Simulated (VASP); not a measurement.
Given:

```
CELL_PARAMETERS angstrom
      3.61926     0.00000     0.00000
      0.00000     5.11841     0.00000
      0.00000     0.00000    29.56077
ATOMIC_POSITIONS crystal
  Zr 0.00000 0.00000 0.29359
  Zr 0.50000 0.50000 0.33877
  Zr 0.00000 0.00000 0.41226
  Zr 0.50000 0.50000 0.46588
  Zr 0.00000 0.00000 0.53412
  Zr 0.50000 0.50000 0.58774
  Zr 0.00000 0.00000 0.66123
  Zr 0.50000 0.50000 0.70641
  O  0.50000 0.24025 0.28403
  O  0.00000 0.25314 0.34641
  O  0.00000 0.74686 0.34641
  O  0.50000 0.75975 0.28403
  O  0.50000 0.24835 0.40797
  O  0.00000 0.25062 0.46951
  O  0.00000 0.74938 0.46951
  O  0.50000 0.75165 0.40797
  O  0.50000 0.24938 0.53049
  O  0.00000 0.25165 0.59203
  O  0.00000 0.74835 0.59203
  O  0.50000 0.75062 0.53049
  O  0.50000 0.24686 0.65359
  O  0.00000 0.25975 0.71597
  O  0.00000 0.74025 0.71597
  O  0.50000 0.75314 0.65359
```

All values below come from PBE GGA, VASP's PBE PAW potentials (set 64) (plane waves; VASP). Settings: PREC = Normal, LREAL = Auto, 450 eV cut-off, 6×4×1 Γ-centred mesh, Gaussian smearing of 0.050 eV, potentials Zr_sv O.

Problem. What does the run give for the energy per atom (σ→0)?

Solution. 
```json
{
 "energy per atom (σ→0)": "-9.413 eV/atom"
}
```

Only differences to runs with the same potentials and settings are physical.

The cell is a thin slab with vacuum, built from ZrO2 (fluorite, the high-temperature cubic form, which is unstable at 0 K; the monoclinic form is the stable one): (110) face.
